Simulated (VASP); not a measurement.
Level of theory: PBE GGA, VASP's PBE PAW potentials (set 64) (plane waves; VASP).

VASP ran on this input.

**INCAR**
```
! general
SYSTEM  = SrS
PREC    = Accurate
ENCUT   = 480
LREAL   = F
LASPH   = T

! electronic loop
EDIFF   = 1E-7
NELM    = 100
ALGO    = Normal
LMAXMIX = 4

! smearing
ISMEAR  = 0
SIGMA   = 0.05

! functional
GGA     = PE

! ions
IBRION  = 2
NSW     = 30
ISIF    = 2
EDIFFG  = -0.01

! output
LWAVE   = F
LCHARG  = F
```

File POSCAR:
```
SrS
1
    0.0000000000     3.0311700771     3.0311700771
    3.0766376283     0.0000000000     3.0311700771
    3.0766376283     3.0311700771     0.0000000000
Sr S
1 1
Direct
  0.0000000000   0.0000000000   0.0000000000
  0.5000000000   0.5000000000   0.5000000000
```

### KPOINTS
```
Automatic mesh
0
Gamma
8 8 8
0 0 0
```

POTCAR, in this order: Sr_sv S (PBE.64 set). Program: vasp_std.

**Question.** What does the run give for the energy per atom (σ→0)?

**Answer.** 
energy per atom (σ→0): -5.029 eV/atom

File OSZICAR:
```
...
DAV:   9    -0.100575886018E+02    0.26113E-03   -0.27084E-03  1840   0.354E-01    0.207E-01
DAV:  10    -0.100582112149E+02   -0.62261E-03   -0.67901E-04  1736   0.184E-01    0.397E-02
DAV:  11    -0.100582575154E+02   -0.46301E-04   -0.84640E-05  1756   0.647E-02    0.201E-02
DAV:  12    -0.100582662476E+02   -0.87323E-05   -0.14434E-05  1804   0.302E-02    0.217E-02
DAV:  13    -0.100582664729E+02   -0.22530E-06   -0.87853E-07  2272   0.532E-03    0.126E-02
DAV:  14    -0.100582662294E+02    0.24351E-06   -0.39621E-07  1828   0.374E-03    0.540E-03
DAV:  15    -0.100582661812E+02    0.48257E-07   -0.96736E-08  1364   0.214E-03
   1 F= -.10058266E+02 E0= -.10058266E+02  d E =-.100583E+02
```

The compound is SrS in the rock salt structure. This cell was strained or had an atom moved on purpose.
